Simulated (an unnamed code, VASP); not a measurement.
## One calculation of LiSi2, two programs

```
Li Si
1.0
     4.27713    0.00000    0.00000
    -2.13856    3.70410    0.00000
     0.00000    0.00000    5.67973
Li Si
2 4
Direct
  0.00000 0.00000 0.25000
  0.00000 0.00000 0.75000
  0.66667 0.33333 0.03444
  0.33333 0.66667 0.53444
  0.66667 0.33333 0.46556
  0.33333 0.66667 0.96556
```

Alike in both runs: task relaxation of cell and atoms; functional PBE; k mesh 12 × 12 × 8; occupations gaussian, width 0.1 eV; no spin polarisation.

|  | VASP | unnamed code |
| --- | --- | --- |
| version | VASP 6.6.1 | unnamed code |
| potentials or method | VASP PAW PBE potentials, release 64 (Li_sv, Si) | scalar-relativistic, plane waves, PAW |
| plane-wave cutoff (eV) | 600 | 420 |
| valence electrons in the cell | 22 | 22 |

VASP gave:

| Property | Result |
| --- | --- |
| gap on the k mesh at the Fermi level, each at its own relaxed structure (eV) | none |
| relaxed volume (Å³/atom) | 14.92 |
| relaxed cell length with the largest relative difference (Å) | 4.277 |

Q: What did the unnamed code give for the same quantities?

A: gap on the k mesh at the Fermi level, each at its own relaxed structure (eV): none; relaxed volume (Å³/atom): 14.93; relaxed cell length with the largest relative difference (Å): 4.281.

A gap of «none» marks a metal or a gap that the smearing closes.

Caveats: the cutoff is under 1.25 times the usual one of these potentials, so pressure, stress and relaxed cells hold a basis-set (Pulay) error (VASP).

Run times:

- unnamed code: 28 s of wall time on 1 thread of an Arm Neoverse V2, started by `dft run input.yaml --threads 1 --pin off --max-ram 2048MiB --backend cpu --events-out ev --progress --plain --runs-dir out`.

Each run was timed once on a host shared with other jobs, which can slow it. The unnamed code's time covers its whole relaxation, of 4 steps. The unnamed code was a development build. These times show the scale of the cost.
